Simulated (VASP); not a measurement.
# Ge2SeO with PBE + D3: from relaxation to properties, part 2 of 4

Aim: relax Ge2SeO, then compute properties on the relaxed cell. The cell is invented: it takes the structure of a Materials Project entry for GeSe (space group 225 there), with some of its atoms replaced by other elements, volume scaled by an estimate. It may not be a known or stable phase.

VASP 6.6.1, plane waves and PAW; the level of theory is named at each step.

Still holding for the runs below: The k-mesh is coarse for a metal.

So far. Step 3 (Rough relaxation of the start cell): It ends with a largest force of 0.032 eV/Å and a pressure of 0.05 GPa. The relaxed cell has a = 3.712, c = 17.767 Å (conventional setting).

## 4. Relaxing cell and atoms (PBE + D3)

Level of this step: PBE with D3; plane waves and PAW (Se, Ge_d, O); invented cell (VASP).

Properties are meant for the cell that this level of theory prefers, so cell and atoms are relaxed first (ISIF = 3) until forces and stress are small; EDIFFG sets the threshold.

File INCAR:

```
SYSTEM = Ge2SeO
PREC = Accurate
ENCUT = 520
EDIFF = 1E-06
NELM = 100
ISMEAR = 0
SIGMA = 0.05
LREAL = .FALSE.
ALGO = Normal
GGA = PE
IVDW = 11
NBANDS = 26
LORBIT = 11
LWAVE = .FALSE.
LCHARG = .FALSE.
KPAR = 2
IBRION = 2
NSW = 60
ISIF = 3
EDIFFG = -0.01
```

File POSCAR:

```
Ge2SeO
1.0
    1.8557705637      1.0714294515      5.9223723186
   -1.8557705637      1.0714294515      5.9223723186
    0.0000000000     -2.1428599016      5.9223723161
Se Ge O
1 2 1
Direct
    0.0000000000      0.0000000000      0.0000000000
    0.7654368439      0.7654368439      0.7654368438
    0.2345631561      0.2345631561      0.2345631562
    0.5000000000      0.5000000000      0.5000000000
```

File KPOINTS:

```
Automatic mesh
0
Gamma
6 6 6
0 0 0
```

Potentials, in the order of the species: Se, Ge_d and O (PBE family, release 64).

On the command line:

```sh
mpirun -np 2 vasp_std
```

The log of the run:

```text
[... set-up lines as in an earlier step ...]
 entering main loop
       N       E                     dE             d eps       ncg     rms          rms(c)
DAV:   1     0.331021398690E+03    0.33102E+03   -0.20391E+04  1966   0.367E+03
DAV:   2     0.354304165750E+02   -0.29559E+03   -0.28763E+03  1736   0.700E+02
DAV:   3    -0.180283634199E+02   -0.53459E+02   -0.52115E+02  1962   0.179E+02
DAV:   4    -0.207623221006E+02   -0.27340E+01   -0.27198E+01  1952   0.437E+01
DAV:   5    -0.208144487198E+02   -0.52127E-01   -0.52062E-01  2020   0.671E+00    0.879E+00
DAV:   6    -0.195232626817E+02    0.12912E+01   -0.16066E+01  2248   0.251E+01    0.718E+00
DAV:   7    -0.188966945039E+02    0.62657E+00   -0.51848E+00  1974   0.934E+00    0.214E+00
DAV:   8    -0.189033100496E+02   -0.66155E-02   -0.46332E-01  1730   0.335E+00    0.905E-01
DAV:   9    -0.189020333403E+02    0.12767E-02   -0.38468E-02  2212   0.124E+00    0.307E-01
DAV:  10    -0.189020310437E+02    0.22966E-05   -0.10381E-02  2008   0.584E-01    0.809E-02
DAV:  11    -0.189020978445E+02   -0.66801E-04   -0.61675E-04  2002   0.151E-01    0.190E-02
DAV:  12    -0.189021129347E+02   -0.15090E-04   -0.50046E-05  1966   0.473E-02    0.102E-02
DAV:  13    -0.189021115314E+02    0.14033E-05   -0.11449E-05  1684   0.201E-02    0.359E-03
DAV:  14    -0.189021112193E+02    0.31208E-06   -0.12216E-06   990   0.660E-03
   1 F= -.19597638E+02 E0= -.19597460E+02  d E =-.195976E+02
 curvature:   0.00 expect dE= 0.000E+00 dE for cont linesearch  0.000E+00
 trial: gam= 0.00000 g(F)=  0.187E-03 g(S)=  0.309E-03 ort = 0.000E+00 (trialstep = 0.100E+01)
 search vector abs. value=  0.496E-03
 bond charge predicted
       N       E                     dE             d eps       ncg     rms          rms(c)
DAV:   1    -0.189035720638E+02   -0.14605E-02   -0.87889E-02  2554   0.325E+00    0.339E-01
DAV:   2    -0.189017641299E+02    0.18079E-02   -0.78811E-03  2118   0.838E-01    0.174E-01
DAV:   3    -0.189012366114E+02    0.52752E-03   -0.26135E-03  2398   0.401E-01    0.109E-01
DAV:   4    -0.189009616129E+02    0.27500E-03   -0.64096E-04  2160   0.266E-01    0.228E-02
DAV:   5    -0.189009509113E+02    0.10702E-04   -0.96675E-05  2078   0.109E-01    0.129E-02
DAV:   6    -0.189009486029E+02    0.23084E-05   -0.11461E-05  1922   0.328E-02    0.400E-03
DAV:   7    -0.189009485070E+02    0.95873E-07   -0.12911E-06   882   0.151E-02
   2 F= -.19598113E+02 E0= -.19597935E+02  d E =-.475027E-03
[... from here on, the cycles between the ionic steps are left out ...]
   3 F= -.19599098E+02 E0= -.19598920E+02  d E =-.145986E-02
   4 F= -.19595402E+02 E0= -.19595220E+02  d E =0.223649E-02
   5 F= -.19599176E+02 E0= -.19598997E+02  d E =-.153767E-02
   6 F= -.19599395E+02 E0= -.19599217E+02  d E =-.219511E-03
   7 F= -.19599916E+02 E0= -.19599737E+02  d E =-.740088E-03
   8 F= -.19600002E+02 E0= -.19599824E+02  d E =-.826527E-03
   9 F= -.19600364E+02 E0= -.19600185E+02  d E =-.361349E-03
  10 F= -.19601161E+02 E0= -.19600982E+02  d E =-.115829E-02
  11 F= -.19601033E+02 E0= -.19600855E+02  d E =-.103107E-02
  12 F= -.19601414E+02 E0= -.19601235E+02  d E =-.141113E-02
  13 F= -.19601423E+02 E0= -.19601245E+02  d E =-.142108E-02
  14 F= -.19601866E+02 E0= -.19601687E+02  d E =-.442068E-03
  15 F= -.19602160E+02 E0= -.19601982E+02  d E =-.736720E-03
  16 F= -.19602176E+02 E0= -.19601998E+02  d E =-.752691E-03
  17 F= -.19602201E+02 E0= -.19602023E+02  d E =-.249970E-04
  18 F= -.19602215E+02 E0= -.19602036E+02  d E =-.387022E-04
 curvature:  -0.67 expect dE=-0.349E-04 dE for cont linesearch -0.150E-05
 ZBRENT: increasing intervall
 opt :   2.0308  next Energy=   -19.602213 (dE=-0.367E-04)
 bond charge predicted
       N       E                     dE             d eps       ncg     rms          rms(c)
DAV:   1    -0.188838932833E+02    0.40028E-03   -0.94967E-03  2258   0.806E-01    0.940E-02
DAV:   2    -0.188837770516E+02    0.11623E-03   -0.41102E-04  2236   0.239E-01    0.546E-02
DAV:   3    -0.188837345974E+02    0.42454E-04   -0.16764E-04  2364   0.117E-01    0.333E-02
DAV:   4    -0.188837125468E+02    0.22051E-04   -0.57464E-05  2630   0.872E-02    0.500E-03
DAV:   5    -0.188837125517E+02   -0.49595E-08   -0.10996E-05  1956   0.357E-02    0.320E-03
DAV:   6    -0.188837123794E+02    0.17238E-06   -0.61388E-07   848   0.785E-03
  19 F= -.19602219E+02 E0= -.19602040E+02  d E =-.424179E-04
 curvature:   0.91 expect dE= 0.262E-04 dE for cont linesearch  0.888E-06
 trial: gam= 0.64800 g(F)=  0.366E-05 g(S)=  0.250E-04 ort =-0.856E-05 (trialstep = 0.831E+00)
 search vector abs. value=  0.492E-04
 reached required accuracy - stopping structural energy minimisation
```

It took 26 min on 2 MPI ranks of AMD EPYC 7R43, shared host; peak memory 0.83 GiB.

OUTCAR, selected parts (step 4):

```text
  LATTYP: Found a trigonal (rhomboedric) cell.
 ALAT       =     6.2981218895
 COS(alpha) =     0.8263573079

The static configuration has the point symmetry D_3d.

 Found     32 irreducible k-points:

   k-points           NKPTS =     32   k-points in BZ     NKDIM =     32   number of bands    NBANDS=     26

   dimension x,y,z NGX =    48 NGY =   48 NGZ =   48
   dimension x,y,z NGXF=    96 NGYF=   96 NGZF=   96

   ENCUT  =  520.0 eV  38.22 Ry    6.18 a.u.  11.71 11.71 11.71*2*pi/ulx,y,z

   NELECT =      40.0000    total number of electrons

 Edisp (eV)   -0.71792

 E-fermi :   5.2831

 k-point     1 :       0.0000    0.0000    0.0000
  band No.  band energies     occupation
    ...
     15       1.9145      2.00000
     16       1.9145      2.00000
     17       2.7396      2.00000
     18       3.8477      2.00000
     19       3.8477      2.00000
     20       5.5107      0.00000
     21       5.6722      0.00000
     22       6.9905      0.00000
     23       6.9905      0.00000
     24      10.4053      0.00000
    ...

 k-point     2 :       0.1667    0.0000    0.0000
  band No.  band energies     occupation
    ...
     16       1.7001      2.00000
     17       2.5184      2.00000
     18       3.1840      2.00000
     19       3.4095      2.00000
     20       4.1728      2.00000
     21       6.8100      0.00000
     22       7.5039      0.00000
     23       8.4891      0.00000
     24       9.1748      0.00000
     25       9.9474      0.00000
    ...

 Edisp (eV)   -0.71851

  Total      -0.02205    -0.02205    -0.03316     0.00000     0.00000     0.00000
  in kB      -0.48775    -0.48775    -0.73346     0.00000     0.00000     0.00000
  external pressure =       -0.57 kB  Pullay stress =        0.00 kB

  energy-cutoff  :      520.00
  volume of cell :       72.43
      direct lattice vectors                 reciprocal lattice vectors
     1.868080513  1.078536601  5.991910494     0.267654417  0.154530328  0.055630568
    -1.868080513  1.078536601  5.991910494    -0.267654417  0.154530328  0.055630568
     0.000000000 -2.157074219  5.991910493     0.000000000 -0.309060655  0.055630542

 POSITION                                       TOTAL-FORCE (eV/Angst)
 -----------------------------------------------------------------------------------
     -0.00000     -0.00000      0.00000        -0.000000      0.000000      0.000000
      0.00000     -0.00000     13.74898        -0.000000      0.000000     -0.006155
      0.00000     -0.00000      4.22675         0.000000     -0.000000      0.006155
      0.00000     -0.00000      8.98787         0.000000      0.000000      0.000000
 -----------------------------------------------------------------------------------
    total drift:                                0.000000      0.000000     -0.000000

  FREE ENERGIE OF THE ION-ELECTRON SYSTEM (eV)
  ---------------------------------------------------
  free  energy   TOTEN  =       -19.6022185862 eV

  energy  without entropy=      -19.6018614975  energy(sigma->0) =      -19.60204004

 total charge
# of ion       s       p       d       tot
------------------------------------------
    1        1.470   2.314   0.036   3.821
    2        1.370   0.624  10.026  12.020
    3        1.370   0.624  10.026  12.020
    4        1.601   3.233   0.000   4.834
--------------------------------------------------
tot          5.810   6.795  20.089  32.694

[... 2 parts as in an earlier step ...]

[... 7 further parts left out ...]
```

CONTCAR:

```
Ge2SeO
   1.00000000000000
     1.8680805134433613    1.0785366011513879    5.9919104936245500
    -1.8680805134433613    1.0785366011513879    5.9919104936245500
     0.0000000000000000   -2.1570742192150911    5.9919104932341813
  Se              Ge              O
     1     2     1
Direct
     0.0000000000000000    0.0000000000000000    0.0000000000000000
     0.7648635594502555    0.7648635594502555    0.7648635593495414
     0.2351364405497444    0.2351364405497444    0.2351364406504584
     0.5000000000000000    0.5000000000000000    0.5000000000000000
```

The steps of the relaxation:

```tsv
step	energy less that of the first step (eV)	largest force (eV/Å)	pressure (GPa)	volume (Å³)
1	0.0000	0.0440	0.16	70.65
2	-0.0005	0.0312	0.20	70.83
3	-0.0015	0.0155	0.46	71.37
4	0.0022	0.1716	-0.28	72.44
5	-0.0015	0.0268	0.39	71.48
6	-0.0018	0.0309	0.41	71.59
7	-0.0023	0.0474	0.25	71.92
8	-0.0024	0.0556	0.21	72.04
9	-0.0027	0.0497	0.20	72.12
10	-0.0035	0.0369	-0.06	72.35
11	-0.0034	0.0200	-0.80	72.82
12	-0.0038	0.0297	-0.24	72.52
13	-0.0038	0.0270	-0.34	72.58
14	-0.0042	0.0102	-0.26	72.51
15	-0.0045	0.0278	0.12	72.34
16	-0.0045	0.0191	0.04	72.38
17	-0.0046	0.0157	-0.05	72.39
18	-0.0046	0.0125	-0.07	72.41
19	-0.0046	0.0062	-0.06	72.43
```

```tsv
conventional cell, symmetrised	before	after	change
a (Å)	3.712	3.736	+0.7 %
b (Å)	3.712	3.736	+0.7 %
c (Å)	17.767	17.976	+1.2 %
volume (Å³/atom)	17.66	18.11	+2.5 %
```

The atoms that moved most (Å, as changes of fractional coordinates times the final cell):

```tsv
atom	dx	dy	dz	length
Ge2	0.000	0.000	-0.010	0.010
Ge3	0.000	0.000	0.010	0.010
```

The relaxed structure:

```cif
data_structure
_symmetry_space_group_name_H-M 'P 1'
_symmetry_Int_Tables_number 1
_cell_length_a 6.3684
_cell_length_b 6.3684
_cell_length_c 6.3684
_cell_angle_alpha 34.116
_cell_angle_beta 34.116
_cell_angle_gamma 34.116
_cell_volume 72.43
loop_
_atom_site_label
_atom_site_type_symbol
_atom_site_fract_x
_atom_site_fract_y
_atom_site_fract_z
_atom_site_occupancy
Se1 Se 0.00000 0.00000 0.00000 1
Ge2 Ge 0.76486 0.76486 0.76486 1
Ge3 Ge 0.23514 0.23514 0.23514 1
O4 O 0.50000 0.50000 0.50000 1
```

Numbers from this step:

- irreducible k-points: 32
- Fermi energy: 5.283 eV
- pressure: -0.05697 GPa
- SCF cycles over all ionic steps: 135

It ends with a largest force of 0.006 eV/Å and a pressure of -0.06 GPa.

## 5. Second relaxation

A relaxation keeps the plane waves of the cell it began with, so it is repeated from the new cell, on a basis made for it.

INCAR is that of step 4.

File POSCAR:

```
Ge2SeO
1.0
    1.8680805134      1.0785366012      5.9919104936
   -1.8680805134      1.0785366012      5.9919104936
    0.0000000000     -2.1570742192      5.9919104932
Se Ge O
1 2 1
Direct
    0.0000000000      0.0000000000      0.0000000000
    0.7648635595      0.7648635595      0.7648635593
    0.2351364405      0.2351364405      0.2351364407
    0.5000000000      0.5000000000      0.5000000000
```

KPOINTS is that of step 4.

On the command line:

```sh
mpirun -np 2 vasp_std
```

The log of the run:

```text
[... set-up lines as in an earlier step ...]
 entering main loop
       N       E                     dE             d eps       ncg     rms          rms(c)
DAV:   1     0.335498726859E+03    0.33550E+03   -0.20471E+04  1922   0.360E+03
DAV:   2     0.369593266356E+02   -0.29854E+03   -0.29087E+03  1704   0.706E+02
DAV:   3    -0.181056624700E+02   -0.55065E+02   -0.53591E+02  1968   0.180E+02
DAV:   4    -0.208070268123E+02   -0.27014E+01   -0.26864E+01  1958   0.432E+01
DAV:   5    -0.208597386669E+02   -0.52712E-01   -0.52586E-01  1990   0.676E+00    0.883E+00
DAV:   6    -0.195577407838E+02    0.13020E+01   -0.16722E+01  2216   0.250E+01    0.746E+00
DAV:   7    -0.188799736039E+02    0.67777E+00   -0.56936E+00  1970   0.947E+00    0.210E+00
DAV:   8    -0.188859597645E+02   -0.59862E-02   -0.49569E-01  1722   0.341E+00    0.911E-01
DAV:   9    -0.188846610340E+02    0.12987E-02   -0.42233E-02  2170   0.128E+00    0.330E-01
DAV:  10    -0.188845770541E+02    0.83980E-04   -0.11367E-02  2014   0.611E-01    0.801E-02
DAV:  11    -0.188846640890E+02   -0.87035E-04   -0.60556E-04  1912   0.151E-01    0.194E-02
DAV:  12    -0.188846812425E+02   -0.17153E-04   -0.45238E-05  1982   0.469E-02    0.875E-03
DAV:  13    -0.188846801679E+02    0.10746E-05   -0.85530E-06  1610   0.184E-02    0.378E-03
DAV:  14    -0.188846798092E+02    0.35863E-06   -0.13010E-06   966   0.725E-03
   1 F= -.19603186E+02 E0= -.19603007E+02  d E =-.196032E+02
 curvature:   0.00 expect dE= 0.000E+00 dE for cont linesearch  0.000E+00
 trial: gam= 0.00000 g(F)=  0.354E-05 g(S)=  0.208E-04 ort = 0.000E+00 (trialstep = 0.100E+01)
 search vector abs. value=  0.243E-04
 reached required accuracy - stopping structural energy minimisation
```

It took 2.5 min on 2 MPI ranks; peak memory 0.65 GiB.

From OUTCAR (step 5):

```text
  LATTYP: Found a trigonal (rhomboedric) cell.
 ALAT       =     6.3683559392
 COS(alpha) =     0.8279056575

The static configuration has the point symmetry D_3d.

 Found     32 irreducible k-points:

   ENCUT  =  520.0 eV  38.22 Ry    6.18 a.u.  11.84 11.84 11.84*2*pi/ulx,y,z

   NELECT =      40.0000    total number of electrons

 E-fermi :   5.2834

 k-point     1 :       0.0000    0.0000    0.0000
  band No.  band energies     occupation
    ...
     15       1.9147      2.00000
     16       1.9147      2.00000
     17       2.7398      2.00000
     18       3.8478      2.00000
     19       3.8478      2.00000
     20       5.5107      0.00000
     21       5.6724      0.00000
     22       6.9906      0.00000
     23       6.9906      0.00000
     24      10.4054      0.00000
    ...

 k-point     2 :       0.1667   -0.0000    0.0000
  band No.  band energies     occupation
    ...
     16       1.7003      2.00000
     17       2.5186      2.00000
     18       3.1842      2.00000
     19       3.4096      2.00000
     20       4.1729      2.00000
     21       6.8101      0.00000
     22       7.5040      0.00000
     23       8.4892      0.00000
     24       9.1749      0.00000
     25       9.9475      0.00000
    ...

 Edisp (eV)   -0.71851

  Total      -0.02117    -0.02117    -0.02871     0.00000     0.00000     0.00000
  in kB      -0.46822    -0.46822    -0.63507     0.00000     0.00000     0.00000
  external pressure =       -0.52 kB  Pullay stress =        0.00 kB

 POSITION                                       TOTAL-FORCE (eV/Angst)
 -----------------------------------------------------------------------------------
      0.00000      0.00000      0.00000         0.000000     -0.000000     -0.000000
      0.00000     -0.00000     13.74898         0.000000      0.000000     -0.006058
      0.00000     -0.00000      4.22675         0.000000     -0.000000      0.006058
      0.00000     -0.00000      8.98787        -0.000000     -0.000000      0.000000
 -----------------------------------------------------------------------------------
    total drift:                                0.000000     -0.000000      0.000000

  FREE ENERGIE OF THE ION-ELECTRON SYSTEM (eV)
  ---------------------------------------------------
  free  energy   TOTEN  =       -19.6031860160 eV

  energy  without entropy=      -19.6028289273  energy(sigma->0) =      -19.60300747

 total charge
# of ion       s       p       d       tot
------------------------------------------
    1        1.470   2.314   0.036   3.821
    2        1.370   0.624  10.026  12.020
    3        1.370   0.624  10.026  12.020
    4        1.600   3.233   0.000   4.833
--------------------------------------------------
tot          5.809   6.795  20.089  32.693

[... 5 parts as in an earlier step ...]

[... 7 further parts left out ...]
```

CONTCAR:

```
Ge2SeO
   1.00000000000000
     1.8680805134000000    1.0785366011999999    5.9919104935999998
    -1.8680805134000000    1.0785366011999999    5.9919104935999998
     0.0000000000000000   -2.1570742192000001    5.9919104931999998
  Se              Ge              O
     1     2     1
Direct
     0.0000000000000000    0.0000000000000000    0.0000000000000000
     0.7648635595000002    0.7648635595000002    0.7648635592999966
     0.2351364404999998    0.2351364404999998    0.2351364407000034
     0.5000000000000000    0.5000000000000000    0.5000000000000000
```

Little changed from the start: no atom moved by 0.005 Å and no cell edge by 0.1 %.

Numbers from this step:

- pressure: -0.05238 GPa
- SCF cycles over all ionic steps: 14

It ends with a largest force of 0.006 eV/Å and a pressure of -0.05 GPa. The volume moved by under 0.01 %: the run met its threshold at the first step.

[end of part 2 of 4]

[Lines on the potential files, build, host, timing and source positions are cut from VASP's logs without a mark.]

[Logs are printed without paths, hosts, clocks, repeated set-up lines and the standing remarks that a program may print on its own settings, such as how far it seeks lower states.]

[Hosts, paths, dates, database ids (printed as entryN), source tags and the programs' standing remarks are cut or masked in the printed files.]

[A measured line is paired with the nearest computed mode of its activity, which favours agreement.]

[In band tables of VASP the shares of atoms and orbitals are scaled to a sum of 1 inside the atoms' spheres.]
